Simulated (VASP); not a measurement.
Level of theory: optB88-vdW, VASP's PBE PAW potentials (set 64) (plane waves; VASP).

Input for VASP

**INCAR**
```
PARAM2 = 0.22
PREC = Accurate
LUSE_VDW = T
EDIFF = 1E-7   ! SCF stop (eV)
LREAL = F
GGA = BO
NELM = 100   ! most electronic steps
LEFG = T
ALGO = Normal
LMAXMIX = 4   ! l cut-off of mixed one-centre charges
ISIF = 2   ! forces and stress, cell fixed
LWAVE = F
ENCUT = 520
ISPIN = 2
LASPH = T   ! aspherical one-centre terms
LCHARG = T
PARAM1 = 0.1833333333
MAGMOM = 2*2.8 2*-0.1
AGGAC = 0.0
LORBIT = 11   ! lm-projected
NEDOS = 601
ISMEAR = -5   ! tetrahedra, Bloechl
SYSTEM = MnAs
```

### KPOINTS
```
Automatic mesh
0
Gamma
11 11 6
0 0 0
```

**POSCAR**
```
MnAs
1
    1.8291337948    -3.1681521923     0.0000000000
    1.8291337948     3.1681521923     0.0000000000
    0.0000000000     0.0000000000     5.4944431018
Mn As
2 2
Direct
  0.0000000000   0.0000000000   0.5000000000
  0.0000000000   0.0000000000   0.0000000000
  0.3333330000   0.6666670000   0.2500000000
  0.6666670000   0.3333330000   0.7500000000
```

POTCAR, in this order: Mn_pv As (PBE.64 set). Program: vasp_std.

Output

### OSZICAR
```
       N       E                     dE             d eps       ncg     rms          rms(c)
DAV:   1     0.356118197810E+03    0.35612E+03   -0.19750E+04  6672   0.155E+03
DAV:   2     0.521756250017E+00   -0.35560E+03   -0.34365E+03  6496   0.435E+02
DAV:   3    -0.200745123530E+02   -0.20596E+02   -0.19941E+02  7807   0.110E+02
DAV:   4    -0.205401037857E+02   -0.46559E+00   -0.46281E+00  6822   0.155E+01
DAV:   5    -0.205462510271E+02   -0.61472E-02   -0.61253E-02  7393   0.210E+00    0.168E+01
DAV:   6    -0.219071064449E+02   -0.13609E+01   -0.37412E+01  6687   0.628E+01    0.206E+01
DAV:   7    -0.181092019073E+02    0.37979E+01   -0.15788E+01  6532   0.444E+01    0.491E+00
DAV:   8    -0.181937773654E+02   -0.84575E-01   -0.97354E-01  6563   0.527E+00    0.275E+00
DAV:   9    -0.181853543038E+02    0.84231E-02   -0.14976E-01  6689   0.333E+00    0.975E-01
DAV:  10    -0.181869025022E+02   -0.15482E-02   -0.17943E-02  6736   0.987E-01    0.515E-01
DAV:  11    -0.181870276064E+02   -0.12510E-03   -0.29573E-03  7000   0.473E-01    0.182E-01
DAV:  12    -0.181869280359E+02    0.99571E-04   -0.50880E-04  7624   0.203E-01    0.505E-02
DAV:  13    -0.181868604408E+02    0.67595E-04   -0.63270E-05  6933   0.533E-02    0.214E-02
DAV:  14    -0.181868678299E+02   -0.73891E-05   -0.11681E-05  6883   0.238E-02    0.105E-02
DAV:  15    -0.181868722876E+02   -0.44577E-05   -0.10942E-06  6749   0.929E-03    0.358E-03
DAV:  16    -0.181868768172E+02   -0.45296E-05   -0.31608E-07  5475   0.468E-03    0.178E-03
DAV:  17    -0.181868764344E+02    0.38281E-06   -0.39355E-08  3309   0.170E-03    0.628E-04
DAV:  18    -0.181868761747E+02    0.25964E-06   -0.12126E-08  3255   0.785E-04    0.266E-04
DAV:  19    -0.181868762307E+02   -0.56010E-07   -0.27900E-09  3247   0.417E-04
   1 F= -.18186876E+02 E0= -.18186876E+02  d E =0.000000E+00  mag=     5.4275
```

**OUTCAR**
```
------------------------ aborting loop because EDIFF is reached ----------------------------------------
  FORCE on cell =-STRESS in cart. coord.  units (eV):
  Direction    XX          YY          ZZ          XY          YZ          ZX
  --------------------------------------------------------------------------------------
  Total       -0.3809857     -0.3809856     -0.2702605      0.0000000     -0.0000000      0.0000000
  in kB       -9.5854838     -9.5854809     -6.7996730      0.0000000     -0.0000000      0.0000000
  external PRESSURE =      -8.6568792 kB  Pullay stress =       0.0000000 kB
  volume of cell :       63.68
      direct lattice vectors                 reciprocal lattice vectors
     1.829133795 -3.168152192  0.000000000     0.273353432 -0.157820701  0.000000000
     1.829133795  3.168152192  0.000000000     0.273353432  0.157820701  0.000000000
     0.000000000  0.000000000  5.494443102     0.000000000  0.000000000  0.182002067
 POSITION                                       TOTAL-FORCE (eV/Angst)
 -----------------------------------------------------------------------------------
      0.00000      0.00000      2.74722        -0.000000     -0.000000      0.000000
      0.00000      0.00000      0.00000        -0.000000     -0.000000      0.000000
      1.82913      1.05605      1.37361         0.000000      0.000000      0.000000
      1.82913     -1.05605      4.12083         0.000000     -0.000000     -0.000000
 -----------------------------------------------------------------------------------
    total drift:                                0.000000      0.000000      0.000000
  FREE ENERGIE OF THE ION-ELECTRON SYSTEM (eV)
  ---------------------------------------------------
  free  energy   TOTEN  =       -18.1868762307 eV

  energy  without entropy=      -18.1868762307  energy(sigma->0) =      -18.18687623

 total charge

# of ion       s       p       d       tot
------------------------------------------
    1        0.293   6.265   5.156  11.714
    2        0.293   6.265   5.156  11.714
    3        1.226   1.548   0.061   2.835
    4        1.226   1.548   0.061   2.835
--------------------------------------------------
tot          3.037  15.627  10.435  29.099

 magnetization (x)

# of ion       s       p       d       tot
------------------------------------------
    1        0.029   0.021   2.722   2.772
    2        0.029   0.021   2.722   2.772
    3        0.000  -0.115   0.007  -0.108
    4        0.000  -0.115   0.007  -0.108
--------------------------------------------------
tot          0.059  -0.188   5.456   5.327

 Electric field gradients after diagonalization (V/A^2)
 (convention: |V_zz| > |V_xx| > |V_yy|)
----------------------------------------------------------------------
 ion       V_xx      V_yy      V_zz     asymmetry (V_yy - V_xx)/ V_zz
----------------------------------------------------------------------
   1      22.995    22.978   -45.973       0.000
   2      22.995    22.978   -45.973       0.000
   3      -8.626    -8.626    17.252       0.000
   4      -8.626    -8.626    17.252       0.000
```
(Selected blocks of OUTCAR.)

For a metal the tetrahedron method with Blöchl corrections gives inexact stress and forces.

The compound is MnAs in the NiAs type structure. It was relaxed first, which changed the volume by -7 %.
